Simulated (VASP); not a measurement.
# From one sheet to two: 1T-CdCl2 monolayer, part 6 of 6

What are the lattice, gap and band positions of 1T-CdCl2 monolayer, and what does a second sheet change?

VASP 6.6.1, plane waves and PAW; the level of theory is named at each step.

So far, gap on the k-mesh (eV): step 2 (relaxing the monolayer) 3.89; step 3 (a second relaxation) 3.89; step 5 (the slab in a field, field -0.1) 3.88; step 8 (a rigid stacking) 3.68; step 13 (relaxing the bilayer) 3.67.

### Step 14. Levels and bands of the bilayer

Level of this step: optB86b-vdW; plane waves and PAW (Cd, Cl) (VASP).

The same static run as for one sheet shows what the neighbour does to the levels.

Contents of INCAR:

```
SYSTEM = CdCl2
PREC = Normal
ENCUT = 360
EDIFF = 1E-06
NELM = 120
ISMEAR = 0
SIGMA = 0.03
LREAL = .FALSE.
ALGO = Fast
GGA = MK
AGGAC = 0
LUSE_VDW = .TRUE.
PARAM1 = 0.1234
PARAM2 = 1
LASPH = .TRUE.
NBANDS = 32
LORBIT = 11
LWAVE = .FALSE.
LCHARG = .FALSE.
KPAR = 4
IDIPOL = 3
LDIPOL = .TRUE.
DIPOL = 0.5 0.5 0.5
LVHAR = .TRUE.
LVACPOTAV = .TRUE.
NEDOS = 1500
```

Contents of POSCAR:

```
CdCl2
1.0
    3.8153880003      0.0000000000      0.0000000000
   -1.9076940002      3.3042229336      0.0000000000
    0.0000000000      0.0000000000     26.0038439064
Cd Cl
2 4
Direct
    0.0000000000      0.0000000000      0.3860589537
    0.3333333300      0.6666666700      0.6139277403
    0.3333333300      0.6666666700      0.3292909031
    0.6666666700      0.3333333300      0.4427210265
    0.0000000000      0.0000000000      0.5573180782
    0.6666666700      0.3333333300      0.6706832982
```

Contents of KPOINTS:

```
Automatic mesh
0
Gamma
9 9 1
0 0 0
```

Contents of KPOINTS_OPT:

```
Line mode
14
Line-mode
Reciprocal
  0.00000000   0.00000000   0.00000000 GAMMA
  0.50000000   0.00000000   0.00000000 M

  0.50000000   0.00000000   0.00000000 M
  0.33333333   0.33333333   0.00000000 K

  0.33333333   0.33333333   0.00000000 K
  0.00000000   0.00000000   0.00000000 GAMMA
```

PAW data sets: Cd and Cl (PBE family, release 64).

Run with:

```console
$ mpirun -np 4 vasp_std
```

What it wrote:

```text
[... set-up lines as in an earlier step ...]
 entering main loop
       N       E                     dE             d eps       ncg     rms          rms(c)
DAV:   1     0.397445433882E+03    0.39745E+03   -0.18210E+04   776   0.987E+02
DAV:   2     0.391538322442E+02   -0.35829E+03   -0.34834E+03  1064   0.274E+02
DAV:   3    -0.261275599355E+01   -0.41767E+02   -0.41571E+02   824   0.934E+01
DAV:   4    -0.347674210657E+01   -0.86399E+00   -0.86166E+00   936   0.148E+01
DAV:   5    -0.349666169482E+01   -0.19920E-01   -0.19916E-01   920   0.227E+00    0.110E+01
RMM:   6    -0.229991061814E+01    0.11968E+01   -0.25185E+00   798   0.681E+00    0.949E+00
RMM:   7    -0.224337189307E+01    0.56539E-01   -0.12845E+00   850   0.419E+00    0.308E+00
RMM:   8    -0.221879123677E+01    0.24581E-01   -0.10555E-01   866   0.167E+00    0.111E+00
RMM:   9    -0.222177296867E+01   -0.29817E-02   -0.33146E-02   883   0.917E-01    0.346E-01
RMM:  10    -0.222180462406E+01   -0.31655E-04   -0.34621E-03   904   0.360E-01    0.170E-01
RMM:  11    -0.222331560566E+01   -0.15110E-02   -0.26977E-03   872   0.298E-01    0.170E-01
RMM:  12    -0.222333069088E+01   -0.15085E-04   -0.59198E-04   908   0.148E-01    0.505E-02
RMM:  13    -0.222347699620E+01   -0.14631E-03   -0.19037E-04   875   0.665E-02    0.192E-02
RMM:  14    -0.222390783609E+01   -0.43084E-03   -0.20095E-04   921   0.503E-02    0.789E-03
RMM:  15    -0.222416528819E+01   -0.25745E-03   -0.21240E-04   979   0.473E-02    0.238E-02
RMM:  16    -0.222422856342E+01   -0.63275E-04   -0.46357E-05   857   0.273E-02    0.677E-03
RMM:  17    -0.222424304229E+01   -0.14479E-04   -0.10454E-05   723   0.123E-02    0.294E-03
RMM:  18    -0.222425508076E+01   -0.12038E-04   -0.25041E-06   640   0.858E-03    0.366E-03
RMM:  19    -0.222427531969E+01   -0.20239E-04   -0.57015E-06   704   0.114E-02    0.187E-03
RMM:  20    -0.222427575311E+01   -0.43342E-06   -0.11092E-06   563   0.410E-03
 [... a notice as in an earlier step ...]

   1 F= -.22242758E+01 E0= -.22242758E+01  d E =-.289047E-11
 Start KPOINTS_OPT (optional k-point list driver)
k-point batch [1-12\42]
       N       E                     dE             ncg
DAV:   1    -0.108652085323E+04   -0.68762E+04      776
DAV:   2    -0.541991956532E+04   -0.43334E+04     1048
DAV:   3    -0.593136864733E+04   -0.51145E+03      864
DAV:   4    -0.594184755834E+04   -0.10479E+02      896
DAV:   5    -0.594213034078E+04   -0.28278E+00      896
DAV:   6    -0.594214007425E+04   -0.97335E-02      928
DAV:   7    -0.594214051649E+04   -0.44224E-03      912
DAV:   8    -0.594214053673E+04   -0.20239E-04      896
DAV:   9    -0.594214053772E+04   -0.98557E-06      624
[...]
k-point batch [37-42\42]
       N       E                     dE             ncg
DAV:   1     0.577815960886E+04   -0.14409E+04      400
DAV:   2     0.360452082070E+04   -0.21736E+04      544
DAV:   3     0.335468892680E+04   -0.24983E+03      456
DAV:   4     0.335043456663E+04   -0.42544E+01      432
DAV:   5     0.335031669306E+04   -0.11787E+00      440
DAV:   6     0.335031155307E+04   -0.51400E-02      456
DAV:   7     0.335031127963E+04   -0.27344E-03      448
DAV:   8     0.335031126579E+04   -0.13839E-04      464
DAV:   9     0.335031126512E+04   -0.67693E-06      312
```

The job ended after 1.8 min (4 MPI ranks of AMD EPYC 7R43, shared host; peak memory 1.8 GiB; 7 min of CPU time).

OUTCAR, selected parts (step 14):

```text
   NELECT =      52.0000    total number of electrons

 dipolmoment           0.000000      0.000000     -0.000270 electrons x Angstroem

 E-fermi :  -4.4586

 k-point     1 :       0.0000    0.0000    0.0000
  band No.  band energies     occupation
    ...
     22      -5.0581      2.00000
     23      -4.6443      2.00000
     24      -4.6443      2.00000
     25      -4.5887      2.00000
     26      -4.5887      2.00000
     27      -0.9161      0.00000
     28      -0.3896      0.00000
     29       1.6377      0.00000
     30       1.6987      0.00000
     31       2.6585      0.00000
    ...

Total vdW correction in eV:     10.6201263

  Total        0.1127245      0.1127245     -0.4200332     -0.0000000      0.0000000      0.0000000
  in kB        0.5509133      0.5509133     -2.0528094     -0.0000000      0.0000000      0.0000000
  external PRESSURE =      -0.3169943 kB  Pullay stress =       0.0000000 kB

 POSITION                                       TOTAL-FORCE (eV/Angst)
 -----------------------------------------------------------------------------------
      0.00000      0.00000     10.03902        -0.000000      0.000000     -0.004128
     -0.00000      2.20282     15.96448        -0.000000     -0.000000      0.007126
     -0.00000      2.20282      8.56283         0.000000      0.000000      0.011332
      1.90769      1.10141     11.51245         0.000000     -0.000000     -0.001543
      0.00000      0.00000     14.49241        -0.000000      0.000000     -0.004097
      1.90769      1.10141     17.44034         0.000000      0.000000     -0.008690
 -----------------------------------------------------------------------------------
    total drift:                               -0.000013      0.000003     -0.000068

  FREE ENERGIE OF THE ION-ELECTRON SYSTEM (eV)
  ---------------------------------------------------
  free  energy   TOTEN  =        -2.2242757531 eV

  energy  without entropy=       -2.2242757531  energy(sigma->0) =       -2.22427575

Total vdW correction in eV:     10.6201762

 vacuum level on the upper side and lower side of the slab         3.462         3.466

[... 8 parts as in an earlier step ...]

[... 9 further parts left out ...]
```

Numbers from this step:

```yaml
electronic_cycles: 20
fermi_energy: -4.459 eV
least_gap_on_mesh_and_path: 3.672 eV
least_direct_gap_on_mesh_and_path: 3.673 eV
dipole_moment: 0, 0, -2.70e-4 e·Å
vacuum_levels: 3.462, 3.466 eV
ionisation_potentials_of_the_upper_and_lower_face: 8.051, 8.055 eV
electron_affinities_of_the_upper_and_lower_face: 4.378, 4.382 eV
```

Electronic bands along the path, in eV, zero at the valence-band top; v1 is the highest filled band, c1 the lowest empty one:

```csv
point,v4,v3,v2,v1,c1,c2,c3,c4
Γ,-0.06,-0.06,0.00,0.00,3.67,4.20,6.23,6.29
0.46 of the way,-0.65,-0.22,-0.13,-0.04,4.72,4.84,7.07,7.24
M,-0.33,-0.19,-0.17,-0.06,4.62,4.75,6.88,7.09
0.46 of the way,-0.44,-0.34,-0.25,-0.15,4.91,5.00,7.42,7.60
K,-0.53,-0.38,-0.37,-0.22,5.21,5.23,8.20,8.34
0.54 of the way,-0.46,-0.38,-0.30,-0.10,4.93,4.94,7.53,7.55
Γ,-0.06,-0.06,0.00,0.00,3.67,4.20,6.23,6.29
```

Of the projections kept (Cd, Cl), the largest for each band there; the rest of the weight can lie on other orbitals:

```csv
point,v4,v3,v2,v1,c1,c2,c3,c4
Γ,Cl 0.88,Cl 0.88,Cl 0.88,Cl 0.88,Cl 0.51,Cl 0.55,Cd 0.59,Cd 0.64
M,Cl 0.88,Cl 0.88,Cl 0.89,Cl 0.88,Cd 0.65,Cd 0.63,Cd 0.53,Cd 0.51
K,Cl 0.89,Cl 0.89,Cl 0.89,Cl 0.90,Cd 0.59,Cd 0.58,Cd 0.54,Cd 0.51
Γ,Cl 0.88,Cl 0.88,Cl 0.88,Cl 0.88,Cl 0.51,Cl 0.55,Cd 0.59,Cd 0.64
```

The planar average of the electrostatic potential oscillates, so the rows of the table below give means over windows of 1 Å about each position, cut where the curve ends. Its maxima inside the range that stand out by 2 % of the span (Å: eV): 9.4: 0.166, 10.6: 0.174, 13.0: 7.42, 15.4: 0.162, 16.6: 0.159. Its minima: 8.6: -6.26, 10.0: -0.460, 11.5: -6.33, 14.6: -6.33, 16.0: -0.465, 17.4: -6.26.

Zero at the Fermi level. Planar average of the electrostatic potential against height; means over each step:

height (Å), planar average of the electrostatic potential (eV) and a bar from the least value:
```
        0       7.92 ##############################
        1       7.92 ##############################
        2       7.93 ##############################
        3       7.93 ##############################
        4       7.93 ##############################
        5       7.93 ##############################
        6       7.91 ##############################
        7       7.61 #############################
        8       1.19 ############
        9      -3.15 
       10      -0.25 ########
       11      -2.71 #
       12       0.21 #########
       13       7.14 ############################
       14       0.27 #########
       15      -2.75 #
       16      -0.26 ########
       17      -3.13 
       18       1.15 ############
       19       7.61 #############################
       20       7.91 ##############################
       21       7.92 ##############################
       22       7.92 ##############################
       23       7.92 ##############################
       24       7.92 ##############################
       25       7.92 ##############################
```

Density of states in the PAW spheres, an atom over height of the layer and energy from the Fermi level.

Values in states/eV, 22 rows by 6 columns, each cell a mean:
```
0.00 0.00 0.00 0.00 0.00 0.00
0.00 0.00 0.00 0.00 0.00 0.00
0.39 0.10 0.43 0.40 0.10 0.37
2.48 0.62 2.87 2.94 0.64 2.52
1.87 0.40 1.59 1.53 0.37 1.83
1.04 0.14 0.81 0.78 0.15 1.07
0.91 0.13 0.87 0.86 0.12 0.92
1.45 0.22 1.25 1.25 0.21 1.33
1.28 0.25 1.37 1.37 0.26 1.36
0.79 0.19 0.80 0.87 0.21 0.86
0.54 0.18 0.61 0.54 0.15 0.48
0.48 0.16 0.54 0.58 0.17 0.51
0.52 0.16 0.50 0.50 0.16 0.49
0.29 0.16 0.27 0.26 0.15 0.27
0.61 0.55 0.67 0.67 0.56 0.62
0.72 0.77 0.82 0.84 0.78 0.75
0.01 0.01 0.01 0.01 0.01 0.01
0.00 0.00 0.00 0.00 0.00 0.00
0.00 0.00 0.00 0.00 0.00 0.00
0.00 0.00 0.00 0.00 0.00 0.00
0.00 0.00 0.00 0.00 0.00 0.00
0.00 0.00 0.00 0.00 0.00 0.00
```
Columns: height of the layer (Å) from 8.6 to 17.4 (not evenly spaced); rows upwards: energy from the Fermi level (eV) from -4.9 to 0.5.

The map of layer states is cut here 0.5 eV above the Fermi level, so it leaves out the states above that, and it starts at -5 eV, leaving out a taller peak below that would set the scale.

The vacuum level lies 8.05 eV above the highest filled level at the upper face; both faces agree, as the slab has next to no dipole.

The program found no field-free point at its default tolerance, but its printed level agrees with the flat part of the planar average.

### Step 15. Derived quantities

This step: monolayer and bilayer, optB86b-vdW; plane waves and PAW (VASP 6.6.1).

No new run; the numbers come from the runs before.

This step gave:

* polarisability per area of the slab or monolayer: 0.3240 Å
* gap with spin orbit: 3.860 eV
* binding energy: -15.50 meV/Å²
* interlayer gap: 2.980 Å
* bilayer gap: 3.672 eV
* bilayer level below vacuum: 8.051 eV
* lattice a: 3.815 Å
* lattice b: 3.815 Å
* thickness: 2.952 Å
* monolayer gap: 3.887 eV
* ionisation potential at the upper face: 8.067 eV

VASP counts both for electrons: a positive EFIELD is a field along -c, and a positive dipole, in electrons times A, points along -c. Field, by row:

```csv
EFIELD (eV/Å),dipole along z of the monolayer (e Å),energy change of the monolayer (eV)
-0.1,-0.02836,-0.001421
0,0,0
0.1,0.02836,-0.001421
```

Rigid sheets, 3.1 Å apart. Stackings, by row:

```csv
stacking,energy above the lowest (meV/Å²)
"turned by 180 degrees, shift 0.33 0.67",0
"same orientation, shift 0.67 0.33",0.01169
"same orientation, shift 0.00 0.00",0.03063
"same orientation, shift 0.33 0.67",10.07
"turned by 180 degrees, shift 0.00 0.00",10.13
```

The polarisability is the slope of the dipole against the field, as a volume for each unit of area.

### Step 16. Summary of results

- lattice a: 3.82 Å
- monolayer gap: 3.89 eV
- gap with spin orbit: 3.86 eV
- binding energy: -15.5 meV/Å²
- interlayer gap: 2.98 Å
- bilayer gap: 3.67 eV
- polarisability per area of the slab or monolayer: 0.324 Å

**Reading.** The monolayer relaxes to a = 3.815 Å and has a gap of 3.89 eV (3.86 eV with spin-orbit coupling). The ionisation potential is 8.07 eV at both faces. Of 5 rigid stackings the lowest has the upper sheet turned by 180 degrees and shifted by (0.33, 0.67) in cell vectors, and the highest lies 10.1 meV/Å² above it. Relaxed, the sheets lie 2.98 Å apart and bind by 15.5 meV/Å². The next stacking lies close, and only the lowest was relaxed, so the order could change. The second sheet narrows the gap, to 3.67 eV. All runs are without spin polarisation. The bilayer keeps the monolayer's lattice, and only high-symmetry stackings were tried. Semilocal gaps are too small. Levels against the vacuum, binding and the bilayer's gap are without spin-orbit coupling.

[Lines on the potential files, build, host, timing and source positions are cut from VASP's logs without a mark.]

[Logs are printed without paths, hosts, clocks, repeated set-up lines and the standing remarks that a program may print on its own settings, such as how far it seeks lower states.]

[Hosts, paths, dates, database ids (printed as entryN), source tags and the programs' standing remarks are cut or masked in the printed files.]

[Runs that stopped without an error message from VASP are left out.]

[In band tables of VASP the shares of atoms and orbitals are scaled to a sum of 1 inside the atoms' spheres.]
